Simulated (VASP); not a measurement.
All values below come from PBE GGA, VASP's PBE PAW potentials (set 64) (plane waves; VASP).

A VASP calculation is set up with these files.

**INCAR**
```
SYSTEM=CdI2
PREC=Accurate; ENCUT=300; LREAL=Auto
LASPH=.TRUE.
EDIFF=1E-6; NELM=100; ALGO=Normal
LMAXMIX=4
ISMEAR=0; SIGMA=0.01
GGA=PE
ISIF=2
LWAVE=.FALSE.; LCHARG=.FALSE.
```

**KPOINTS**
```
Automatic mesh
0
Gamma
6 6 1
0 0 0
```

### POSCAR
```
CdI2
1
    4.1948930000     0.0000000000     0.0000000000
   -2.0974470000     3.6328840000     0.0000000000
    0.0000000000     0.0000000000    42.4160620000
Cd I
6 12
Direct
  0.3333330000   0.6666670000   0.2500000000
  0.6666670000   0.3333330000   0.7500000000
  0.0000000000   0.0000000000   0.4167000000
  0.0000000000   0.0000000000   0.5833000000
  0.0000000000   0.0000000000   0.0834000000
  0.0000000000   0.0000000000   0.9166000000
  0.6666670000   0.3333330000   0.3771000000
  0.3333330000   0.6666670000   0.6229000000
  0.3333330000   0.6666670000   0.1231000000
  0.6666670000   0.3333330000   0.8769000000
  0.3333330000   0.6666670000   0.9564000000
  0.6666670000   0.3333330000   0.0436000000
  0.6666670000   0.3333330000   0.5437000000
  0.3333330000   0.6666670000   0.4563000000
  0.3333330000   0.6666670000   0.7897000000
  0.6666670000   0.3333330000   0.2103000000
  0.0000000000   0.0000000000   0.7104000000
  0.0000000000   0.0000000000   0.2896000000
```

POTCAR, in this order: Cd I (PBE.64 set). Program: vasp_std.

The resulting files:

File OSZICAR:
```
       N       E                     dE             d eps       ncg     rms          rms(c)
DAV:   1     0.823024550778E+03    0.82302E+03   -0.49974E+04  1326   0.929E+02
DAV:   2     0.237791304502E+02   -0.79925E+03   -0.77783E+03  1576   0.249E+02
DAV:   3    -0.332292405078E+02   -0.57008E+02   -0.56656E+02  1439   0.662E+01
DAV:   4    -0.345677018249E+02   -0.13385E+01   -0.13369E+01  1583   0.101E+01
DAV:   5    -0.345851687582E+02   -0.17467E-01   -0.17461E-01  1492   0.131E+00    0.184E+01
DAV:   6    -0.328116444399E+02    0.17735E+01   -0.35739E+00  1363   0.936E+00    0.153E+01
DAV:   7    -0.328596680428E+02   -0.48024E-01   -0.35472E+00  1360   0.570E+00    0.234E+00
DAV:   8    -0.326605219813E+02    0.19915E+00   -0.88494E-01  1347   0.429E+00    0.274E+00
DAV:   9    -0.326655230241E+02   -0.50010E-02   -0.46299E-02  1476   0.558E-01    0.242E+00
DAV:  10    -0.326731767339E+02   -0.76537E-02   -0.20035E-02  1397   0.742E-01    0.220E+00
DAV:  11    -0.326771910331E+02   -0.40143E-02   -0.88944E-03  1388   0.332E-01    0.291E+00
DAV:  12    -0.326911297593E+02   -0.13939E-01   -0.74377E-03  1426   0.293E-01    0.368E+00
DAV:  13    -0.326952935670E+02   -0.41638E-02   -0.12913E-03  1452   0.999E-02    0.400E+00
DAV:  14    -0.326916322205E+02    0.36613E-02   -0.41915E-04  1388   0.778E-02    0.385E+00
DAV:  15    -0.326669501184E+02    0.24682E-01   -0.29788E-02  1362   0.645E-01    0.222E+00
DAV:  16    -0.326606247503E+02    0.63254E-02   -0.13172E-02  1455   0.347E-01    0.112E+00
DAV:  17    -0.326586780258E+02    0.19467E-02   -0.69355E-03  1388   0.284E-01    0.196E-01
DAV:  18    -0.326588183731E+02   -0.14035E-03   -0.94120E-04  1482   0.891E-02    0.124E-01
DAV:  19    -0.326589878549E+02   -0.16948E-03   -0.16784E-04  1404   0.497E-02    0.266E-01
DAV:  20    -0.326587569406E+02    0.23091E-03   -0.45729E-04  1367   0.877E-02    0.717E-02
DAV:  21    -0.326587409786E+02    0.15962E-04   -0.11241E-04  1423   0.296E-02    0.144E-02
DAV:  22    -0.326587411283E+02   -0.14964E-06   -0.28949E-06  1124   0.608E-03
   1 F= -.32658741E+02 E0= -.32658741E+02  d E =-.344508E-44
```

**OUTCAR**
```
------------------------ aborting loop because EDIFF is reached ----------------------------------------
  FORCE on cell =-STRESS in cart. coord.  units (eV):
  Direction    XX          YY          ZZ          XY          YZ          ZX
  --------------------------------------------------------------------------------------
  Total       13.4465753     13.4465760     12.0074657     -0.0000019      0.0000000      0.0000000
  in kB       33.3287869     33.3287886     29.7617985     -0.0000046      0.0000000      0.0000000
  external PRESSURE =      32.1397913 kB  Pullay stress =       0.0000000 kB
  volume of cell :      646.40
      direct lattice vectors                 reciprocal lattice vectors
     4.194893000  0.000000000  0.000000000     0.238385103  0.137631733  0.000000000
    -2.097447000  3.632884000  0.000000000     0.000000000  0.275263400  0.000000000
     0.000000000  0.000000000 42.416062000     0.000000000  0.000000000  0.023575975
  FREE ENERGIE OF THE ION-ELECTRON SYSTEM (eV)
  ---------------------------------------------------
  free  energy   TOTEN  =       -32.6587411283 eV

  energy  without entropy=      -32.6587411283  energy(sigma->0) =      -32.65874113
```
(Selected blocks of OUTCAR.)

At this cut-off the stress carries a Pulay error, which pulls relaxed volumes low.

The structure comes from a computed database's CdI2 entry; how it stands against other phases isn't given here. The cell was not relaxed at this level.
